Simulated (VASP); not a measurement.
# TbAu (Pm-3m) in VASP: single point with PBE+U

Aim: the single point of TbAu with PBE+U.

Program: VASP 6.6.1. These are calculated values, not measurements. Logs are shortened: lines on timing, memory, paths and dates and some standing lists are left out, and cuts for length are marked.

### 1 The crystal as given

It takes space group Pm-3m (No. 221, cubic). The conventional cell has a = 3.576 Å, b = 3.576 Å, c = 3.576 Å, α = 90.00°, β = 90.00°, γ = 90.00°. Tb (site symmetry m-3m) has 8 Au at 3.10 Å as nearest neighbours. Around Au (site symmetry m-3m) lie 8 Tb at 3.10 Å.

The cell comes from a database or a generator and needn't be the stable form of this composition.

### 2 Single point, PBE+U, collinear spin, typed start

File INCAR:

```
PREC     = Accurate       # precision mode
ENCUT    = 520            # plane-wave cutoff, eV
EDIFF    = 1E-6           # SCF threshold, eV
ISMEAR   = 0              # smearing method
SIGMA    = 0.05           # smearing width, eV
LREAL    = False          # projectors in reciprocal space
LASPH    = True           # aspherical terms in the spheres
NELM     = 150            # most SCF steps
ALGO     = Normal         # electronic algorithm
ISIF     = 2              # what is computed and relaxed
LWAVE    = False          # write WAVECAR
LCHARG   = True           # write CHGCAR
ISPIN    = 2              # spin polarisation
MAGMOM   = 6 0            # initial moments
LORBIT   = 11             # projections on sites
LMAXMIX  = 6              # l up to which the mixer works
LDAU     = True           # DFT+U
LDAUTYPE = 2            
LDAUL    = 3 -1           # shell
LDAUU    = 6 0            # U, eV
LDAUJ    = 0 0          
LDAUPRINT= 1            
GGA      = PE             # functional
LELF     = True           # ELF
LVHAR    = True         
NBANDS   = 26             # bands
```

File KPOINTS:

```
Automatic mesh
0
Gamma
  8 8 8
```

File POSCAR:

```
TbAu
1.0
    3.5759977328      0.0000000000      0.0000000000
    0.0000000000      3.5759977328      0.0000000000
    0.0000000000      0.0000000000      3.5759977328
Tb Au
1 1
Direct
    0.0000000000      0.0000000000      0.0000000000
    0.5000000000      0.5000000000      0.5000000000
```

Potentials or basis: VASP PAW PBE potentials, release 64 (Tb, Au).

On the command line:

```sh
$ cat potpaw_PBE.64/Tb/POTCAR potpaw_PBE.64/Au/POTCAR > POTCAR
$ mpirun -np 1 vasp_std > vasp.out
```

OUTCAR:

```text
PREC = Accurate
   ENCUT = 520
   EDIFF = 1E-6
   ISMEAR = 0
   LREAL = False
   LASPH = True
   NELM = 150
   ISIF = 2
   ISPIN = 2
   LORBIT = 11
   GGA = PE

 ion  position               nearest neighbor table
   1  0.000  0.000  0.000-   2 3.10   2 3.10   2 3.10   2 3.10   2 3.10   2 3.10   2 3.10   2 3.10

   2  0.500  0.500  0.500-   1 3.10   1 3.10   1 3.10   1 3.10   1 3.10   1 3.10   1 3.10   1 3.10

  LATTYP: Found a simple cubic cell.
 ALAT       =     3.5759977328

  Lattice vectors:

 A1 = (   3.5759977328,   0.0000000000,   0.0000000000)
 A2 = (   0.0000000000,   3.5759977328,   0.0000000000)
 A3 = (   0.0000000000,   0.0000000000,   3.5759977328)

Analysis of symmetry for initial positions (statically):
=====================================================================
 Subroutine PRICEL returns:
 Original cell was already a primitive cell.

 Routine SETGRP: Setting up the symmetry group for a
 simple cubic supercell.

 Subroutine GETGRP returns: Found 48 space group operations
 (whereof 48 operations were pure point group operations)
 out of a pool of 48 trial point group operations.

The static configuration has the point symmetry O_h .

Analysis of symmetry for dynamics (positions and initial velocities):
=====================================================================
 Subroutine PRICEL returns:
 Original cell was already a primitive cell.

 Routine SETGRP: Setting up the symmetry group for a
 simple cubic supercell.

 Subroutine GETGRP returns: Found 48 space group operations
 (whereof 48 operations were pure point group operations)
 out of a pool of 48 trial point group operations.

The dynamic configuration has the point symmetry O_h .

Analysis of structural, dynamic, and magnetic symmetry:
=====================================================================
 Subroutine PRICEL returns:
 Original cell was already a primitive cell.

 Routine SETGRP: Setting up the symmetry group for a
 simple cubic supercell.

 Subroutine GETGRP returns: Found 48 space group operations
 (whereof 48 operations were pure point group operations)
 out of a pool of 48 trial point group operations.

The overall configuration has the point symmetry O_h .

 Subroutine INISYM returns: Found 48 space group operations
 (whereof 48 operations are pure point group operations),
 and found     1 'primitive' translations

----------------------------------------------------------------------------------------

                                     Primitive cell

  volume of cell :      45.7290

  direct lattice vectors                    reciprocal lattice vectors
     3.575997733  0.000000000  0.000000000     0.279642235  0.000000000  0.000000000
     0.000000000  3.575997733  0.000000000     0.000000000  0.279642235  0.000000000
     0.000000000  0.000000000  3.575997733     0.000000000  0.000000000  0.279642235

  length of vectors
     3.575997733  3.575997733  3.575997733     0.279642235  0.279642235  0.279642235
[... 110 lines left out ...]
   GGA     = PE    functional components
   LHFCALC =     F    Hartree Fock is set to
   AEXX    =    0.0000 exact exchange contribution
   IVDW    =     0    specifies the selected vdW correction
   LEPSILON=     F    determine dielectric tensor
   LRPA    =     F    only Hartree local field effects (RPA)
 spin polarized calculation
 Gauss-broadening in eV      SIGMA  =   0.05
  energy-cutoff  :      520.00
  volume of cell :       45.73
 maximum number of plane-waves:      1245
 NGX is ok and might be reduce to    28
   NGX = 13   NGY = 13   NGZ = 13

atom =   1  type =  1  l = 3

 onsite density matrix

spin component  1

  0.9894  0.0000 -0.0011  0.0000  0.0000 -0.0000  0.0000
  0.0000  0.0120  0.0000  0.0000 -0.0000  0.0000  0.0000
 -0.0011  0.0000  0.9900  0.0000  0.0000 -0.0000  0.0000
  0.0000  0.0000  0.0000  0.9885 -0.0000  0.0000 -0.0000
  0.0000 -0.0000  0.0000 -0.0000  0.9900 -0.0000  0.0011
 -0.0000  0.0000 -0.0000  0.0000 -0.0000  0.9909 -0.0000
  0.0000  0.0000  0.0000 -0.0000  0.0011 -0.0000  0.9894

spin component  2

  0.2529  0.0000  0.1933 -0.0000 -0.0000 -0.0000  0.0000
  0.0000  0.9861 -0.0000  0.0000 -0.0000  0.0000 -0.0000
  0.1933 -0.0000  0.1531 -0.0000 -0.0000  0.0000 -0.0000
 -0.0000  0.0000 -0.0000  0.4027  0.0000 -0.0000  0.0000
 -0.0000 -0.0000 -0.0000  0.0000  0.1531 -0.0000 -0.1933
 -0.0000  0.0000  0.0000 -0.0000 -0.0000  0.0033 -0.0000
  0.0000 -0.0000 -0.0000  0.0000 -0.1933 -0.0000  0.2529

 occupancies and eigenvectors

  o =  0.0033  v =  0.0000  0.0000  0.0000  0.0000  0.0000  0.0000  0.0000  0.0000 -0.0000 -0.0000  0.0000  0.7906 -0.0000  0.6124      0.0000  0.0000  0.0000  0.0000  0.0000  0.0000  0.0000  0.0000  0.0000  0.0000  0.0000  0.0000  0.0000  0.0000
  o =  0.0033  v =  0.0000  0.0000  0.0000  0.0000  0.0000  0.0000  0.0000 -0.6124  0.0000  0.7906 -0.0000 -0.0000 -0.0000  0.0000      0.0000  0.0000  0.0000  0.0000  0.0000  0.0000  0.0000  0.0000  0.0000  0.0000  0.0000  0.0000  0.0000  0.0000
  o =  0.0033  v =  0.0000  0.0000  0.0000  0.0000  0.0000  0.0000  0.0000  0.0000  0.0000  0.0000  0.0000  0.0000  1.0000  0.0000      0.0000  0.0000  0.0000  0.0000  0.0000  0.0000  0.0000  0.0000  0.0000  0.0000  0.0000  0.0000  0.0000  0.0000
  o =  0.0120  v = -0.0000 -1.0000  0.0000 -0.0000 -0.0000 -0.0000 -0.0000  0.0000  0.0000  0.0000  0.0000  0.0000  0.0000  0.0000      0.0000  0.0000  0.0000  0.0000  0.0000  0.0000  0.0000  0.0000  0.0000  0.0000  0.0000  0.0000  0.0000  0.0000
  o =  0.4027  v =  0.0000  0.0000  0.0000  0.0000  0.0000  0.0000  0.0000  0.0000  0.0000 -0.0000 -1.0000 -0.0000  0.0000  0.0000      0.0000  0.0000  0.0000  0.0000  0.0000  0.0000  0.0000  0.0000  0.0000  0.0000  0.0000  0.0000  0.0000  0.0000
  o =  0.4027  v =  0.0000  0.0000  0.0000  0.0000  0.0000  0.0000  0.0000 -0.7906  0.0000 -0.6124  0.0000  0.0000  0.0000 -0.0000      0.0000  0.0000  0.0000  0.0000  0.0000  0.0000  0.0000  0.0000  0.0000  0.0000  0.0000  0.0000  0.0000  0.0000
  o =  0.4027  v =  0.0000  0.0000  0.0000  0.0000  0.0000  0.0000  0.0000  0.0000  0.0000 -0.0000 -0.0000  0.6124  0.0000 -0.7906      0.0000  0.0000  0.0000  0.0000  0.0000  0.0000  0.0000  0.0000  0.0000  0.0000  0.0000  0.0000  0.0000  0.0000
  o =  0.9861  v =  0.0000  0.0000  0.0000  0.0000  0.0000  0.0000  0.0000  0.0000  1.0000  0.0000  0.0000 -0.0000 -0.0000  0.0000      0.0000  0.0000  0.0000  0.0000  0.0000  0.0000  0.0000  0.0000  0.0000  0.0000  0.0000  0.0000  0.0000  0.0000
  o =  0.9885  v = -0.0000  0.0000 -0.0000  1.0000 -0.0003 -0.0000  0.0004  0.0000  0.0000  0.0000  0.0000  0.0000  0.0000  0.0000      0.0000  0.0000  0.0000  0.0000  0.0000  0.0000  0.0000  0.0000  0.0000  0.0000  0.0000  0.0000  0.0000  0.0000
  o =  0.9885  v = -0.7906  0.0000 -0.6124 -0.0000  0.0001 -0.0000 -0.0001  0.0000  0.0000  0.0000  0.0000  0.0000  0.0000  0.0000      0.0000  0.0000  0.0000  0.0000  0.0000  0.0000  0.0000  0.0000  0.0000  0.0000  0.0000  0.0000  0.0000  0.0000
  o =  0.9885  v = -0.0001  0.0000 -0.0001 -0.0004 -0.6124 -0.0000  0.7906  0.0000  0.0000  0.0000  0.0000  0.0000  0.0000  0.0000      0.0000  0.0000  0.0000  0.0000  0.0000  0.0000  0.0000  0.0000  0.0000  0.0000  0.0000  0.0000  0.0000  0.0000
  o =  0.9909  v = -0.0000 -0.0000  0.0000 -0.0000  0.0001 -1.0000  0.0001  0.0000  0.0000  0.0000  0.0000  0.0000  0.0000  0.0000      0.0000  0.0000  0.0000  0.0000  0.0000  0.0000  0.0000  0.0000  0.0000  0.0000  0.0000  0.0000  0.0000  0.0000
  o =  0.9909  v =  0.6124 -0.0000 -0.7906  0.0000  0.0003 -0.0000  0.0002  0.0000  0.0000  0.0000  0.0000  0.0000  0.0000  0.0000      0.0000  0.0000  0.0000  0.0000  0.0000  0.0000  0.0000  0.0000  0.0000  0.0000  0.0000  0.0000  0.0000  0.0000
  o =  0.9909  v =  0.0002  0.0000 -0.0003  0.0000 -0.7906 -0.0001 -0.6124  0.0000  0.0000  0.0000  0.0000  0.0000  0.0000  0.0000      0.0000  0.0000  0.0000  0.0000  0.0000  0.0000  0.0000  0.0000  0.0000  0.0000  0.0000  0.0000  0.0000  0.0000

 number of electron      29.9999991 magnetization       3.8016229

 Free energy of the ion-electron system (eV)
  ---------------------------------------------------
  ext. energy  EPLUGINS =         0.00000000
  ---------------------------------------------------
  free energy    TOTEN  =        -9.42489996 eV

  energy without entropy =       -9.40160389  energy(sigma->0) =       -9.41325193

 E-fermi :   5.9526     XC(G=0): -11.3962

 val. band max:        5.9523570668   @ k =   0.3750   0.3750   0.2500
 cond. band min:       5.9530437793   @ k =   0.5000   0.0000   0.0000
 fundamental gap:      0.0006867124
 Fermi energy:         5.9525711302

 spin component 1

 k-point     1 :       0.0000    0.0000    0.0000
  band No.  band energies     occupation
      1     -39.8480      1.00000
      2     -16.4269      1.00000
      3     -16.4269      1.00000
      4     -16.4269      1.00000
      5      -1.5483      1.00000
      6      -0.8747      1.00000
[... 1385 lines left out ...]
     25      15.1795      0.00000
     26      17.0030      0.00000

 [... further k-points ...]
[... 5 lines left out ...]
  --------------------------------------------------------------------------------------
  -------------------------------------------------------------------------------------
  Total        1.2875807      1.2875807      1.2875807      0.0000000     -0.0000000      0.0000000
  in kB       45.1121304     45.1121304     45.1121304      0.0000000     -0.0000000      0.0000000
  external PRESSURE =      45.1121304 kB  Pullay stress =       0.0000000 kB

 VOLUME and BASIS-vectors are now :
 -----------------------------------------------------------------------------
  energy-cutoff  :      520.00
  volume of cell :       45.73
      direct lattice vectors                 reciprocal lattice vectors
     3.575997733  0.000000000  0.000000000     0.279642235  0.000000000  0.000000000
     0.000000000  3.575997733  0.000000000     0.000000000  0.279642235  0.000000000
     0.000000000  0.000000000  3.575997733     0.000000000  0.000000000  0.279642235

 POSITION                                       TOTAL-FORCE (eV/Angst)
 -----------------------------------------------------------------------------------
      0.00000      0.00000      0.00000         0.000000      0.000000      0.000000
      1.78800      1.78800      1.78800         0.000000      0.000000      0.000000
 -----------------------------------------------------------------------------------
    total drift:                               -0.000000      0.000000      0.000000

  FREE ENERGIE OF THE ION-ELECTRON SYSTEM (eV)
  ---------------------------------------------------
  free  energy   TOTEN  =        -9.4248999628 eV

  energy  without entropy=       -9.4016038917  energy(sigma->0) =       -9.41325193

 total charge

# of ion       s       p       d       f       tot
--------------------------------------------------
    1        2.063   5.634   0.444   8.148  16.289
    2        0.769   0.347   8.633   0.000   9.749
--------------------------------------------------
tot          2.832   5.981   9.077   8.148  26.038

 magnetization (x)

# of ion       s       p       d       f       tot
--------------------------------------------------
    1       -0.001  -0.032   0.020   3.743   3.731
    2       -0.004  -0.002  -0.003   0.000  -0.009
--------------------------------------------------
tot         -0.005  -0.033   0.017   3.743   3.722
```

It took 9.4 min on 1 thread of Intel Xeon Platinum 8488C (Sapphire Rapids), shared host; peak memory 0.25 GiB.

What came out:

```
Free energy                                           : -9.4249 eV
Pressure                                              : 4.5 GPa
Band gap on the k mesh                                : none (metal or under the smearing width)
Net moment                                            : 3.80 μB per cell
Site moments                                          : Tb +3.73; Au -0.01 μB
Valence electrons inside the program's atomic spheres : Tb 16.29; Au 9.75
```

Levels at points of the mesh, in eV from the Fermi level:
Spin up:
| k point | band 14 | band 15 | band 16 | band 17 | band 18 | band 19 | band 20 | band 21 |
| --- | --- | --- | --- | --- | --- | --- | --- | --- |
| (0.00, 0.00, 0.00) | -4.40 | -4.40 | -4.40 | 0.57 | 1.10 | 1.10 | 5.26 | 5.26 |
| (0.50, 0.00, 0.00) | -4.44 | -4.27 | -3.29 | -2.82 | 0.17 | 0.64 | 1.69 | 1.69 |
| (0.50, 0.50, 0.00) | -4.94 | -3.72 | -2.75 | 0.48 | 0.66 | 0.66 | 1.62 | 4.32 |
| (0.50, 0.50, 0.50) | -3.70 | -3.70 | -1.67 | -1.67 | -1.67 | -0.74 | 1.48 | 6.36 |
Spin down:
```tsv
k point	band 9	band 10	band 11	band 12	band 13	band 14	band 15	band 16	band 17	band 18
(0.00, 0.00, 0.00)	-4.40	-4.40	-4.40	0.00	0.00	0.00	1.49	1.49	2.94	2.94
(0.50, 0.00, 0.00)	-4.54	-3.98	-3.11	-2.87	0.00	0.15	0.15	0.57	1.92	1.92
(0.50, 0.50, 0.00)	-4.93	-3.73	-2.73	-0.05	-0.05	0.13	0.71	0.71	1.98	3.14
(0.50, 0.50, 0.50)	-3.70	-3.70	-1.54	-1.54	-1.54	-0.01	-0.01	-0.01	0.19	3.11
```

Eigenvalues of the final occupation matrices:
| site | spin | trace | eigenvalues |
| --- | --- | --- | --- |
| site 1 f | 1 | 5.95 | 0.01 0.99 0.99 0.99 0.99 0.99 0.99 |
| site 1 f | 2 | 2.20 | 0.00 0.00 0.00 0.40 0.40 0.40 0.99 |

Caveat: the magnetic or orbital state may not be the lowest. The state reached can hang on the start; a lower one may exist.
